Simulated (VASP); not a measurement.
Given:

```yaml
crystal:
  lattice:
    - [2.06295, -3.57314, 0.00000]
    - [2.06295, 3.57314, 0.00000]
    - [0.00000, 0.00000, 6.70342]
  atoms:
    - { symbol: Cd, position: [0.66667, 0.33333, 0.50002] }
    - { symbol: Cd, position: [0.33333, 0.66667, 0.00002] }
    - { symbol: S, position: [0.66667, 0.33333, 0.87698] }
    - { symbol: S, position: [0.33333, 0.66667, 0.37698] }
```

Computed with PBEsol GGA, VASP's PBE PAW potentials (set 64) (plane waves; VASP). Run with 480 eV cut-off, 12×12×6 Γ-centred mesh, Gaussian smearing of 0.050 eV, potentials Cd S.

Each row applies one change to this cell, which was relaxed at other settings and keeps the small stress of the first row; at a fixed cut-off the stress holds a Pulay part, so it need not integrate to ΔE exactly. Stress is in GPa, positive when the cell is compressed; gaps are those on the k-mesh, and 0.00 means metallic.

```tsv
change	ΔE (meV/atom)	σxx	σyy	σzz	largest shear component, with its sign (GPa)	gap (eV)
none	0.0	0.35	0.35	0.41	0.00	1.10
shear strain γ_yz = +0.5 % with the ions relaxed	0.0	0.34	0.34	0.43	-0.07	1.10
shear strain γ_yz = -0.5 % with the ions relaxed	0.0	0.34	0.34	0.43	0.07	1.10
shear strain γ_yz = +1.0 % with the ions relaxed	0.1	0.35	0.34	0.43	-0.15	1.09
shear strain γ_yz = -1.0 % with the ions relaxed	0.1	0.35	0.34	0.43	0.15	1.09
shear strain γ_yz = +1.5 % with the ions relaxed	0.3	0.35	0.33	0.43	-0.22	1.09
shear strain γ_yz = -1.5 % with the ions relaxed	0.3	0.35	0.33	0.43	0.22	1.09
shear strain γ_yz = +2.0 % with the ions relaxed	0.5	0.35	0.32	0.43	-0.29	1.08
shear strain γ_yz = -2.0 % with the ions relaxed	0.5	0.35	0.32	0.43	0.29	1.08
shear strain γ_yz = +2.5 % with the ions relaxed	0.7	0.36	0.31	0.43	-0.37	1.07
shear strain γ_yz = -2.5 % with the ions relaxed	0.7	0.36	0.31	0.43	0.37	1.07
shear strain γ_yz = +3.0 % with the ions relaxed	1.0	0.35	0.31	0.43	-0.44	1.06
shear strain γ_yz = -3.0 % with the ions relaxed	1.0	0.35	0.31	0.43	0.44	1.06
```

Failed runs are left out, and for metals the shear rows, which the mesh's noise covers.

The compound is CdS in the wurtzite structure.
